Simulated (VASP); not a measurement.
These are PW91 GGA, VASP's PBE PAW potentials (set 64) (plane waves; VASP) values and carry that method's errors.

Input for VASP

**KPOINTS**
```
Automatic
0
G
  7 7 4
0 0 0
```

**POSCAR**
```
Sr(ZnSb)2
1
    4.5128600000     0.0000000000     0.0000000000
   -2.2564300000     3.9082510000     0.0000000000
    0.0000000000     0.0000000000     7.7399000000
Sr Zn Sb
1 2 2
Direct
  0.0000000000   0.0000000000   0.0000000000
  0.6666670000   0.3333330000   0.3661500000
  0.3333330000   0.6666670000   0.6338500000
  0.3333330000   0.6666670000   0.2720300000
  0.6666670000   0.3333330000   0.7279700000
```

### INCAR
```
SYSTEM=Sr(ZnSb)2
PREC=Accurate; ENCUT=400; LREAL=.FALSE.
LASPH=.TRUE.
EDIFF=1E-6; NELM=100; ALGO=Normal
LMAXMIX=4
ISMEAR=1; SIGMA=0.1
GGA=91
ISIF=2
LWAVE=.FALSE.; LCHARG=.FALSE.
```

POTCAR, in this order: Sr_sv Zn Sb (PBE.64 set). Program: vasp_std.

Output of the run:

**OSZICAR**
```
       N       E                     dE             d eps       ncg     rms          rms(c)
DAV:   1     0.259814339423E+03    0.25981E+03   -0.16900E+04  1456   0.143E+03
DAV:   2     0.740228071154E+01   -0.25241E+03   -0.24883E+03  1522   0.333E+02
DAV:   3    -0.145981899415E+02   -0.22000E+02   -0.21674E+02  1730   0.103E+02
DAV:   4    -0.153257808501E+02   -0.72759E+00   -0.72658E+00  2510   0.146E+01
DAV:   5    -0.153331227356E+02   -0.73419E-02   -0.73386E-02  1830   0.139E+00    0.174E+01
DAV:   6    -0.146774542441E+02    0.65567E+00   -0.32763E+00  1772   0.290E+01    0.937E+00
DAV:   7    -0.146649292151E+02    0.12525E-01   -0.96454E-01  1584   0.840E+00    0.274E+00
DAV:   8    -0.146652141393E+02   -0.28492E-03   -0.36953E-02  1980   0.202E+00    0.817E-01
DAV:   9    -0.146631795110E+02    0.20346E-02   -0.13480E-02  1570   0.689E-01    0.191E-01
DAV:  10    -0.146633579086E+02   -0.17840E-03   -0.17407E-03  1660   0.202E-01    0.438E-02
DAV:  11    -0.146634159421E+02   -0.58034E-04   -0.16022E-04  2174   0.803E-02    0.232E-02
DAV:  12    -0.146634528931E+02   -0.36951E-04   -0.40067E-05  1564   0.344E-02    0.711E-03
DAV:  13    -0.146634579565E+02   -0.50635E-05   -0.52700E-06  1444   0.164E-02    0.307E-03
DAV:  14    -0.146634585866E+02   -0.63009E-06   -0.13206E-06  1108   0.933E-03
   1 F= -.14663459E+02 E0= -.14663618E+02  d E =0.477591E-03
```

File OUTCAR:
```
------------------------ aborting loop because EDIFF is reached ----------------------------------------
  FORCE on cell =-STRESS in cart. coord.  units (eV):
  Direction    XX          YY          ZZ          XY          YZ          ZX
  --------------------------------------------------------------------------------------
  Total        1.0858643      1.0858641      0.5309475      0.0000000      0.0000000      0.0000000
  in kB       12.7443147     12.7443121      6.2314992      0.0000000      0.0000000      0.0000000
  external PRESSURE =      10.5733753 kB  Pullay stress =       0.0000000 kB
  volume of cell :      136.51
      direct lattice vectors                 reciprocal lattice vectors
     4.512860000  0.000000000  0.000000000     0.221588970  0.127934465  0.000000000
    -2.256430000  3.908251000  0.000000000     0.000000000  0.255868930  0.000000000
     0.000000000  0.000000000  7.739900000     0.000000000  0.000000000  0.129200636
 POSITION                                       TOTAL-FORCE (eV/Angst)
 -----------------------------------------------------------------------------------
      0.00000      0.00000      0.00000         0.000000      0.000000      0.000000
      2.25643      1.30275      2.83396         0.000000     -0.000000     -0.019983
     -0.00000      2.60550      4.90594        -0.000000      0.000000      0.019983
     -0.00000      2.60550      2.10548        -0.000000      0.000000     -0.114483
      2.25643      1.30275      5.63442         0.000000     -0.000000      0.114483
 -----------------------------------------------------------------------------------
    total drift:                                0.000000      0.000000      0.000000
  FREE ENERGIE OF THE ION-ELECTRON SYSTEM (eV)
  ---------------------------------------------------
  free  energy   TOTEN  =       -14.6634585866 eV

  energy  without entropy=      -14.6639361776  energy(sigma->0) =      -14.66361778
```
(Selected blocks of OUTCAR.)

The structure comes from a computed database's SrZn2Sb2 entry (P-3m1); how it stands against other phases isn't given here. The cell was not relaxed at this level. The run is one of a series of settings (GGA = 91 against the base run), some of them coarse on purpose.
